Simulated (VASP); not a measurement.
VASP 6.6.1 run: KH

INCAR

```
ENCUT = 520
EDIFF = 1E-7
LWAVE = .FALSE.
NELM = 86
NBANDS = 12
PREC = Accurate
ISMEAR = 1
ISIF = 2
IBRION = -1
LCHARG = .FALSE.
LASPH = .TRUE.
METAGGA = R2SCAN
NSW = 0
LREAL = .FALSE.
ALGO = Normal
SIGMA = 0.6
```

KPOINTS

```
KPOINTS created by Atomic Simulation Environment
0
Gamma
8 8 8
0 0 0
```

POSCAR

```
K  H
 1.0000000000000000
     0.0000000000000000    3.2432982366999998    3.2432982366999998
     3.2432982366999998    0.0000000000000000    3.2432982366999998
     3.2432982366999998    3.2432982366999998    0.0000000000000000
 K   H
   1   1
Cartesian
  0.0000000000000000  0.0000000000000000  0.0000000000000000
  1.6216491183499999  1.6216491183499999  1.6216491183499999
```

The recommended PBE PAW datasets give the neutral cell 10 valence electrons.

Command

```
mpirun -np 1 vasp_std
```

OSZICAR

```
N       E                     dE             d eps       ncg     rms          rms(c)
DAV:   1     0.450079975471E+02    0.45008E+02   -0.42655E+03   696   0.709E+02
DAV:   2    -0.103498373374E+02   -0.55358E+02   -0.53306E+02   812   0.196E+02
DAV:   3    -0.127704052939E+02   -0.24206E+01   -0.24104E+01  1112   0.316E+01
DAV:   4    -0.128451991072E+02   -0.74794E-01   -0.74745E-01   940   0.501E+00
DAV:   5    -0.128468849588E+02   -0.16859E-02   -0.16856E-02  1068   0.612E-01    0.412E+00
DAV:   6    -0.990431070000E+01    0.29426E+01   -0.10374E+00   932   0.789E+00    0.205E+00
DAV:   7    -0.976811587627E+01    0.13619E+00   -0.95354E-01   832   0.334E+00    0.880E-01
DAV:   8    -0.979728023017E+01   -0.29164E-01   -0.75595E-02   780   0.138E+00    0.606E-01
DAV:   9    -0.981623309273E+01   -0.18953E-01   -0.38763E-02   720   0.143E+00    0.549E-01
DAV:  10    -0.981099509286E+01    0.52380E-02   -0.91591E-03   760   0.462E-01    0.151E-01
DAV:  11    -0.981082894239E+01    0.16615E-03   -0.10841E-03   924   0.163E-01    0.535E-02
DAV:  12    -0.981083884842E+01   -0.99060E-05   -0.13881E-04   788   0.669E-02    0.603E-03
DAV:  13    -0.981084209804E+01   -0.32496E-05   -0.82719E-06   896   0.187E-02    0.538E-03
DAV:  14    -0.981084185751E+01    0.24053E-06   -0.92474E-07   924   0.362E-03    0.210E-03
DAV:  15    -0.981084165024E+01    0.20727E-06   -0.34323E-07   900   0.266E-03    0.616E-04
DAV:  16    -0.981084171299E+01   -0.62751E-07   -0.17179E-08   508   0.914E-04
   1 F= -.98108417E+01 E0= -.98222701E+01  d E =0.342853E-01
```

It converged. Results: gap between bands v and c on the k mesh 3.80 eV; least direct gap on the k mesh 4.10 eV; pressure -1.1 GPa. Band v is the last that the valence electrons fill when counted band by band, and c is the next.

Task: What is wrong with this input?

Result: Smearing far too wide. On sound settings r²SCAN gives a gap of 3.80 eV on its mesh and a pressure of -1.1 GPa for the intended cell. This run's energy (σ→0) differs from it by 6 meV an atom.

Time and hardware: the VASP run behind this (2 atoms in its input) took 44 s of wall time on one MPI rank of Intel Xeon 6975P-C. The host was shared with other jobs, which can slow a run.
